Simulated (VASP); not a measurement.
# How strain moves the gap of LaAs

Aim: follow the gap and pressure of LaAs through compression, expansion and shear. All runs use PBEsol. Left out of this account: 1 further run (fields: a reference on another mesh). The start is a cell from a database of measured crystal structures.

Main program and level: VASP 6.6.1; PBEsol; plane waves and PAW (La, As).

## 1. Set-up

It takes space group Fm-3m (No. 225, cubic). Conventional cell: a = 6.151 Å, b = 6.151 Å, c = 6.151 Å, α = 90.00°, β = 90.00°, γ = 90.00°. La has 6 As at 3.08 Å nearest. As has 6 La at 3.08 Å nearest. Farther neighbours are not listed.

As a file:

```xyz
2
Lattice="0.0000 3.0755 3.0755 3.0755 0.0000 3.0755 3.0755 3.0755 0.0000" Properties=species:S:1:pos:R:3 pbc="T T T"
La    3.0755    3.0755    3.0755
As    0.0000    0.0000    0.0000
```

## 2. Bands, cell as listed

Levels along the symmetry lines show where the bands peak and cross; KPOINTS_OPT computes them in the converged potential. PBEsol restores the gradient expansion of exchange and is tuned for the cells of solids.

File INCAR:

```
SYSTEM = LaAs
PREC = Accurate
ENCUT = 400
EDIFF = 1E-06
NELM = 100
ISMEAR = -1
SIGMA = 0.05
LREAL = .FALSE.
ALGO = Normal
GGA = PS
NBANDS = 20
LASPH = .TRUE.
LORBIT = 11
LWAVE = .FALSE.
LCHARG = .FALSE.
KPAR = 2
```

File POSCAR:

```
LaAs
1.0
    0.0000000000      3.0755000000      3.0755000000
    3.0755000000      0.0000000000      3.0755000000
    3.0755000000      3.0755000000      0.0000000000
La As
1 1
Direct
    0.5000000000      0.5000000000      0.5000000000
    0.0000000000      0.0000000000      0.0000000000
```

File KPOINTS:

```
Automatic mesh
0
Gamma
11 11 11
0 0 0
```

File KPOINTS_OPT:

```
Line mode
16
Line-mode
Reciprocal
  0.00000000   0.00000000   0.00000000 GAMMA
  0.50000000   0.00000000   0.50000000 X

  0.50000000   0.00000000   0.50000000 X
  0.50000000   0.25000000   0.75000000 W

  0.50000000   0.25000000   0.75000000 W
  0.37500000   0.37500000   0.75000000 K

  0.37500000   0.37500000   0.75000000 K
  0.00000000   0.00000000   0.00000000 GAMMA

  0.00000000   0.00000000   0.00000000 GAMMA
  0.50000000   0.50000000   0.50000000 L

  0.50000000   0.50000000   0.50000000 L
  0.62500000   0.25000000   0.62500000 U

  0.62500000   0.25000000   0.62500000 U
  0.50000000   0.25000000   0.75000000 W

  0.50000000   0.25000000   0.75000000 W
  0.50000000   0.50000000   0.50000000 L

  0.50000000   0.50000000   0.50000000 L
  0.37500000   0.37500000   0.75000000 K

  0.62500000   0.25000000   0.62500000 U
  0.50000000   0.00000000   0.50000000 X
```

PAW data sets: La and As (PBE family, release 64).

Launch:

```sh
$ mpirun -np 2 vasp_std
```

Log:

```text
[banner, memory and clock lines left out]
running    2 mpi-ranks, on    1 nodes
 distrk:  each k-point on    1 cores,    2 groups
 distr:  one band on    1 cores,    1 groups

 POSCAR found type information on POSCAR LaAs
 POSCAR found :  2 types and       2 ions
|                                                                             |
|               ----> ADVICE to this user running VASP <----                  |
|                                                                             |
|     You enforced a specific xc type in the INCAR file but a different       |
|     [... a line on the potential file left out ...]
|     I HOPE YOU KNOW WHAT YOU ARE DOING!                                     |
|                                                                             |

 LDA part: xc-table for (Slater+PW92), standard interpolation
 POSCAR, INCAR and KPOINTS ok, starting setup
 FFT: planning ... GRIDC
 FFT: planning ... GRID_SOFT
 FFT: planning ... GRID
 WAVECAR not read
 entering main loop
       N       E                     dE             d eps       ncg     rms          rms(c)
DAV:   1     0.109416860814E+03    0.10942E+03   -0.50725E+03  2360   0.846E+02
DAV:   2    -0.151205569331E+00   -0.10957E+03   -0.94085E+02  2376   0.166E+02
DAV:   3    -0.125073497826E+02   -0.12356E+02   -0.11895E+02  2848   0.664E+01
DAV:   4    -0.137397033632E+02   -0.12324E+01   -0.12256E+01  3800   0.151E+01
DAV:   5    -0.137577947480E+02   -0.18091E-01   -0.18080E-01  3132   0.167E+00    0.322E+00
DAV:   6    -0.135473700427E+02    0.21042E+00   -0.32640E-01  3476   0.249E+00    0.192E+00
DAV:   7    -0.135291370100E+02    0.18233E-01   -0.61015E-02  3064   0.115E+00    0.859E-01
DAV:   8    -0.135292626530E+02   -0.12564E-03   -0.15561E-02  3096   0.978E-01    0.180E-01
DAV:   9    -0.135298508092E+02   -0.58816E-03   -0.33979E-03  3652   0.447E-01    0.905E-02
DAV:  10    -0.135298634496E+02   -0.12640E-04   -0.31889E-04  4220   0.916E-02    0.501E-02
DAV:  11    -0.135299505264E+02   -0.87077E-04   -0.42643E-04  3256   0.101E-01    0.114E-02
DAV:  12    -0.135299588197E+02   -0.82933E-05   -0.70730E-05  4028   0.395E-02    0.129E-02
DAV:  13    -0.135299624640E+02   -0.36443E-05   -0.33727E-05  3112   0.285E-02    0.521E-03
DAV:  14    -0.135299623371E+02    0.12683E-06   -0.17861E-06  2412   0.987E-03
   1 F= -.13529962E+02 E0= -.13529160E+02  d E =-.160535E-02
 Start KPOINTS_OPT (optional k-point list driver)
k-point batch [1-56\160]
       N       E                     dE             ncg
DAV:   1     0.153675507515E+04   -0.20377E+05     2352
DAV:   2    -0.428864837177E+04   -0.58254E+04     2396
DAV:   3    -0.496084579413E+04   -0.67220E+03     2920
DAV:   4    -0.502210408794E+04   -0.61258E+02     3644
DAV:   5    -0.502313875487E+04   -0.10347E+01     3212
DAV:   6    -0.502319038233E+04   -0.51627E-01     3516
DAV:   7    -0.502319111775E+04   -0.73543E-03     3216
DAV:   8    -0.502319117881E+04   -0.61058E-04     3008
DAV:   9    -0.502319117953E+04   -0.72219E-06     1744
[...]
k-point batch [113-160\160]
       N       E                     dE             ncg
DAV:   1     0.544267528608E+04   -0.20499E+05     1988
DAV:   2     0.189520013316E+03   -0.52532E+04     2064
DAV:   3    -0.388410775037E+03   -0.57793E+03     2540
DAV:   4    -0.436065201571E+03   -0.47654E+02     3196
DAV:   5    -0.436916936621E+03   -0.85174E+00     2704
DAV:   6    -0.436967517403E+03   -0.50581E-01     3216
DAV:   7    -0.436968339891E+03   -0.82249E-03     2752
DAV:   8    -0.436968397633E+03   -0.57742E-04     2868
DAV:   9    -0.436968398851E+03   -0.12185E-05     1612
DAV:  10    -0.436968398960E+03   -0.10845E-06     1424
```

Elapsed: 30 s, on 2 MPI ranks of AMD EPYC 9R45, shared host; peak memory 0.4 GiB; 53 s of CPU time.

The logs omit lines about the potential files and the build; timing stands in the text.

From OUTCAR (step 2):

```text
ion  position               nearest neighbor table
   1  0.500  0.500  0.500-   2 3.08   2 3.08   2 3.08   2 3.08   2 3.08   2 3.08
   2  0.000  0.000  0.000-   1 3.08   1 3.08   1 3.08   1 3.08   1 3.08   1 3.08

  LATTYP: Found a face centered cubic cell.
 ALAT       =     6.1510000000

 Subroutine GETGRP returns: Found 48 space group operations
 (whereof 48 operations were pure point group operations)

The static configuration has the point symmetry O_h .

 Found     56 irreducible k-points:

   k-points           NKPTS =     56   k-points in BZ     NKDIM =     56   number of bands    NBANDS=     20

   dimension x,y,z NGX =    28 NGY =   28 NGZ =   28
   dimension x,y,z NGXF=    56 NGYF=   56 NGZF=   56

   ENCUT  =  400.0 eV  29.40 Ry    5.42 a.u.   7.09  7.09  7.09*2*pi/ulx,y,z

   NELECT =      16.0000    total number of electrons

 k-points in reciprocal lattice and weights: Automatic mesh
   0.00000000  0.00000000  0.00000000       0.001
   0.09090909  0.00000000  0.00000000       0.006
   0.18181818  0.00000000  0.00000000       0.006
   0.27272727  0.00000000  0.00000000       0.006
   0.36363636  0.00000000  0.00000000       0.006
   0.45454545  0.00000000  0.00000000       0.006
   0.09090909  0.09090909  0.00000000       0.005
   0.18181818  0.09090909  0.00000000       0.018
   0.27272727  0.09090909  0.00000000       0.018
[...]
-0.36363636  0.45454545  0.18181818       0.018
  -0.27272727  0.45454545  0.18181818       0.018

 average (electrostatic) potential at core
       1 -97.5147       2 -46.9860

 E-fermi :   5.8701

 k-point     1 :       0.0000    0.0000    0.0000
  band No.  band energies     occupation
      1     -26.1465      2.00000
      2      -9.7010      2.00000
      3      -9.7010      2.00000
      4      -9.7010      2.00000
      5      -4.0099      2.00000
      6       5.9908      0.16437
      7       5.9908      0.16437
      8       5.9908      0.16437
      9       7.4799      0.00000
     10       7.4799      0.00000
    ...

 k-point     2 :       0.0909    0.0000    0.0000
  band No.  band energies     occupation
    ...
      4      -9.7038      2.00000
      5      -3.9077      2.00000
      6       5.5288      1.99783
      7       5.7228      1.90020
      8       5.7228      1.90020
      9       7.4911      0.00000
     10       7.5945      0.00000
     11       7.5945      0.00000
     12       8.4327      0.00000
     13       8.5113      0.00000
    ...

 k-point     3 :       0.1818    0.0000    0.0000
  band No.  band energies     occupation
    ...
      4      -9.7114      2.00000
      5      -3.6337      2.00000
      6       4.6423      2.00000
      7       5.2026      2.00000
      8       5.2026      2.00000
      9       7.5191      0.00000
     10       7.8665      0.00000
     11       7.8665      0.00000
     12       8.6130      0.00000
     13       8.6427      0.00000
    ...

  Total       -0.4981981     -0.4981981     -0.4981981      0.0000000     -0.0000000     -0.0000000
  in kB      -13.7194096    -13.7194096    -13.7194096      0.0000000     -0.0000000     -0.0000000
  external PRESSURE =     -13.7194096 kB  Pullay stress =       0.0000000 kB

  energy-cutoff  :      400.00
  volume of cell :       58.18
      direct lattice vectors                 reciprocal lattice vectors
     0.000000000  3.075500000  3.075500000    -0.162575191  0.162575191  0.162575191
     3.075500000  0.000000000  3.075500000     0.162575191 -0.162575191  0.162575191
     3.075500000  3.075500000  0.000000000     0.162575191  0.162575191 -0.162575191

 POSITION                                       TOTAL-FORCE (eV/Angst)
 -----------------------------------------------------------------------------------
      3.07550      3.07550      3.07550        -0.000000     -0.000000     -0.000000
      0.00000      0.00000      0.00000         0.000000      0.000000      0.000000
 -----------------------------------------------------------------------------------
    total drift:                                0.000000      0.000000      0.000000

  FREE ENERGIE OF THE ION-ELECTRON SYSTEM (eV)
  ---------------------------------------------------
  free  energy   TOTEN  =       -13.5299623371 eV

  energy  without entropy=      -13.5283569837  energy(sigma->0) =      -13.52915966

 total charge
# of ion       s       p       d       f       tot
--------------------------------------------------
    1        2.032   5.645   0.681   0.127   8.484
    2        1.220   1.606   0.010   0.000   2.836
--------------------------------------------------
tot          3.251   7.251   0.690   0.127  11.320

[... 3 further parts left out ...]
```

Spin-orbit coupling is off here; with elements this heavy it splits and shifts levels by tenths of an eV or more. The PAW data sets were made with PBE, which is usual practice but a small mismatch for other functionals.

This step gave:

| Property | Result |
| --- | --- |
| SCF cycles | 14 |
| electrons | 16 |
| bands | 20 |
| irreducible k-points | 56 |
| symmetry operations | 48 |
| free energy (TOTEN) | -13.53 eV |
| energy at zero smearing | -13.53 eV |
| Fermi energy | 5.870 eV |
| pressure | -1.372 GPa |
| metallic | yes |

Electronic bands along the path, in eV, zero at the Fermi level; # counts the bands kept:

```csv
point,#1,#2,#3,#4,#5,#6,#7,#8
Γ,-9.88,0.12,0.12,0.12,1.61,1.61,1.61,2.45
0.47 of the way,-9.36,-2.05,-0.29,-0.29,0.56,2.58,2.58,2.64
X,-9.51,-1.14,-0.20,-0.18,-0.18,2.71,2.74,2.81
0.47 of the way,-9.36,-1.17,-0.98,-0.86,0.84,2.64,2.74,2.80
W,-9.16,-1.75,-1.17,-1.17,2.09,2.09,2.77,2.77
0.53 of the way,-9.17,-1.74,-1.20,-1.07,1.53,2.47,2.73,2.78
K,-9.18,-1.75,-1.20,-0.98,1.25,2.64,2.64,2.79
0.53 of the way,-9.15,-2.15,-1.32,-0.76,1.88,2.09,2.57,2.69
Γ,-9.88,0.12,0.12,0.12,1.61,1.61,1.61,2.45
0.47 of the way,-9.30,-1.74,-0.96,-0.96,1.71,2.18,2.18,2.81
L,-8.55,-3.20,-1.72,-1.72,2.30,2.60,2.60,2.86
0.53 of the way,-8.83,-2.63,-1.45,-1.44,2.07,2.52,2.60,2.81
U,-9.18,-1.75,-1.20,-0.98,1.25,2.64,2.64,2.79
0.47 of the way,-9.17,-1.74,-1.20,-1.07,1.53,2.47,2.73,2.78
W,-9.16,-1.75,-1.17,-1.17,2.09,2.09,2.77,2.77
0.53 of the way,-8.83,-2.63,-1.45,-1.44,2.18,2.38,2.65,2.80
L,-8.55,-3.20,-1.72,-1.72,2.30,2.60,2.60,2.86
0.47 of the way,-8.77,-2.75,-1.51,-1.49,2.14,2.51,2.60,2.82
K,-9.18,-1.75,-1.20,-0.98,1.25,2.64,2.64,2.79
jump to U,-9.18,-1.75,-1.20,-0.98,1.25,2.64,2.64,2.79
0.53 of the way,-9.43,-1.16,-0.87,-0.42,0.41,2.69,2.72,2.81
X,-9.51,-1.14,-0.20,-0.18,-0.18,2.71,2.74,2.81
```

Of the projections kept (La, As), the largest for each band there; the rest of the weight can lie on other orbitals:

```csv
point,#1,#2,#3,#4,#5,#6,#7,#8
Γ,As 0.94,As 0.64,As 0.64,As 0.64,La 0.95,La 0.95,La 0.95,La 1.00
X,As 0.94,As 0.71,La 0.94,As 0.70,As 0.70,La 1.00,La 0.99,La 1.00
W,As 0.90,As 0.65,As 0.62,As 0.62,La 0.91,La 0.91,La 1.00,La 1.00
K,As 0.90,As 0.61,As 0.66,As 0.63,La 0.84,La 0.98,La 1.00,La 1.00
Γ,As 0.94,As 0.64,As 0.64,As 0.64,La 0.95,La 0.95,La 0.95,La 1.00
L,As 0.85,As 0.62,As 0.59,As 0.59,La 0.99,La 0.99,La 0.99,La 1.00
```

There is no gap at this level.

(Part 1 of 4 ends here.)

[Lines on the potential files, build, host, timing and source positions are cut from VASP's logs without a mark.]

[Logs are printed without paths, hosts, clocks, repeated set-up lines and the standing remarks that a program may print on its own settings, such as how far it seeks lower states.]

[Hosts, paths, dates, database ids (printed as entryN), source tags and the programs' standing remarks are cut or masked in the printed files.]

[A measured line is paired with the nearest computed mode of its activity, which favours agreement.]

[In band tables of VASP the shares of atoms and orbitals are scaled to a sum of 1 inside the atoms' spheres.]
